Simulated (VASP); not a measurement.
Calculation: RPBE GGA, VASP's PBE PAW potentials (set 64) (plane waves; VASP).

VASP ran on this input.

**POSCAR**
```
Y
1
    1.8495307016    -3.2034814327     0.0000000000
    1.8495307016     3.2034814327     0.0000000000
    0.0000000000     0.0000000000     5.7227627446
Y
2
Direct
  0.3333330000   0.6666670000   0.2500000000
  0.6666670000   0.3333330000   0.7500000000
```

**INCAR**
```
PREC = Accurate
ALGO = Normal   # blocked Davidson
ICHARG = 11   # fixed density
EDIFF = 1E-7   # SCF stop (eV)
LORBIT = 11   # lm-projected
GGA = RP
SYSTEM = Y
LCHARG = .FALSE.
LWAVE = .FALSE.
SIGMA = 0.05   # width (eV)
LREAL = .FALSE.   # projection in real space or not
NELM = 100   # most electronic steps
ISMEAR = 0   # Gaussian
ENCUT = 520   # plane-wave cut-off (eV)
LMAXMIX = 4   # l cut-off of mixed one-centre charges
LASPH = .TRUE.   # aspherical one-centre terms
```

File KPOINTS:
```
k-points along high-symmetry lines
10
Line-mode
Reciprocal
  0.000000   0.000000   0.000000 ! GAMMA
 -0.000000   0.500000   0.000000 ! M

 -0.000000   0.500000   0.000000 ! M
 -0.333333   0.666667   0.000000 ! K

 -0.333333   0.666667   0.000000 ! K
  0.000000   0.000000   0.000000 ! GAMMA

  0.000000   0.000000   0.000000 ! GAMMA
  0.000000   0.000000   0.500000 ! A

  0.000000   0.000000   0.500000 ! A
 -0.000000   0.500000   0.500000 ! L

 -0.000000   0.500000   0.500000 ! L
 -0.333333   0.666667   0.500000 ! H

 -0.333333   0.666667   0.500000 ! H
  0.000000   0.000000   0.500000 ! A

 -0.000000   0.500000   0.500000 ! L
 -0.000000   0.500000   0.000000 ! M

 -0.333333   0.666667   0.500000 ! H
 -0.333333   0.666667   0.000000 ! K
```

POTCAR, in this order: Y_sv (PBE.64 set). Program: vasp_std. Read from the step before: CHGCAR.

Output

File OUTCAR:
```
 ion  position               nearest neighbor table
   1  0.333  0.667  0.250-   2 3.57   2 3.57   2 3.57   2 3.57   2 3.57   2 3.57
   2  0.667  0.333  0.750-   1 3.57   1 3.57   1 3.57   1 3.57   1 3.57   1 3.57
  LATTYP: Found a hexagonal cell.
 ALAT       =     3.6990616521
 C/A-ratio  =     1.5470849861
 Subroutine PRICEL returns:
 Original cell was already a primitive cell.
 Subroutine GETGRP returns: Found 24 space group operations
The static configuration has the point symmetry D_3d.
 The point group associated with its full space group is D_6h.
The dynamic configuration has the point symmetry D_3d.
 Subroutine INISYM returns: Found 24 space group operations
   k-points           NKPTS =     90   k-points in BZ     NKDIM =     90   number of bands    NBANDS=     15
   number of dos      NEDOS =    301   number of ions     NIONS =      2
   total plane-waves  NPLWV =  37632
   dimension x,y,z NGX =    28 NGY =   28 NGZ =   48
   dimension x,y,z NGXF=    56 NGYF=   56 NGZF=   96
   ions per type =               2
   PREC   = accura    normal or accurate (medium, high low for compatibility)
   ISTART =      0    job   : 0-new  1-cont  2-samecut
   ICHARG =     11    charge: 1-file 2-atom 10-const
   ISPIN  =      1    spin polarized calculation?
   LNONCOLLINEAR =      F non collinear calculations
   LSORBIT =      F    spin-orbit coupling
...
```

### OSZICAR
```
       N       E                     dE             d eps       ncg     rms          rms(c)
DAV:   1     0.911558419268E+02    0.91156E+02   -0.11740E+04  2708   0.138E+03
DAV:   2    -0.443608324993E+01   -0.95592E+02   -0.94411E+02  3310   0.292E+02
DAV:   3    -0.122723975032E+02   -0.78363E+01   -0.77123E+01  5167   0.490E+01
DAV:   4    -0.124542589751E+02   -0.18186E+00   -0.18070E+00  3100   0.843E+00
DAV:   5    -0.124598126372E+02   -0.55537E-02   -0.55535E-02  4097   0.107E+00
DAV:   6    -0.124598817903E+02   -0.69153E-04   -0.69153E-04  3275   0.118E-01
DAV:   7    -0.124598845990E+02   -0.28087E-05   -0.28082E-05  4295   0.180E-02
DAV:   8    -0.124598846572E+02   -0.58190E-07   -0.58434E-07  2860   0.240E-03
   1 F= -.12459885E+02 E0= -.12457082E+02  d E =-.560460E-02
```

### OUTCAR
```
 val. band max:        3.0108640491   @ k =   0.0000   0.3333   0.0000

 cond. band min:       3.0271100554   @ k =   0.0000   0.2222   0.0000



 k-point     1 :       0.0000    0.0000    0.0000
  band No.  band energies     occupation
      1     -39.8707      2.00000
      2     -39.8040      2.00000
      3     -20.1103      2.00000
      4     -19.6906      2.00000
      5     -19.6906      2.00000
      6     -19.6048      2.00000
      7     -19.6048      2.00000
      8     -19.5649      2.00000
      9      -1.6801      2.00000
     10       1.1708      2.00000
     11       3.7984      0.00000
     12       4.6638      0.00000
     13       4.6638      0.00000
     14       5.0655      0.00000
     15       5.2705      0.00000

 k-point     2 :       0.0000    0.0556    0.0000
  band No.  band energies     occupation
      1     -39.8694      2.00000
      2     -39.8036      2.00000
      3     -20.1054      2.00000
      4     -19.7000      2.00000
      5     -19.6940      2.00000
      6     -19.6149      2.00000
      7     -19.6060      2.00000
      8     -19.5674      2.00000
      9      -1.6172      2.00000
     10       1.2293      2.00000
     11       3.7337      0.00000
     12       4.4861      0.00000
     13       4.7216      0.00000
     14       5.1833      0.00000
     15       5.2155      0.00000

 k-point     3 :       0.0000    0.1111    0.0000
  band No.  band energies     occupation
      1     -39.8656      2.00000
      2     -39.8025      2.00000
      3     -20.0909      2.00000
      4     -19.7272      2.00000
      5     -19.7035      2.00000
      6     -19.6434      2.00000
      7     -19.6094      2.00000
      8     -19.5748      2.00000
      9      -1.4322      2.00000
     10       1.3971      2.00000
     11       3.5560      0.00000
     12       4.1558      0.00000
     13       4.8939      0.00000
     14       5.0099      0.00000
     15       5.3296      0.00000

...
```

The density is held fixed in this step, so its total energy and stress have no physical meaning.

The crystal is Y in the hcp structure. It was relaxed first. It is a metal: the "val. band max" and "cond. band min" in OUTCAR are only the sampled levels on either side of the Fermi level, not the edges of a gap. That Fermi level and the occupations come from the k-points on the path, not from a uniform mesh.
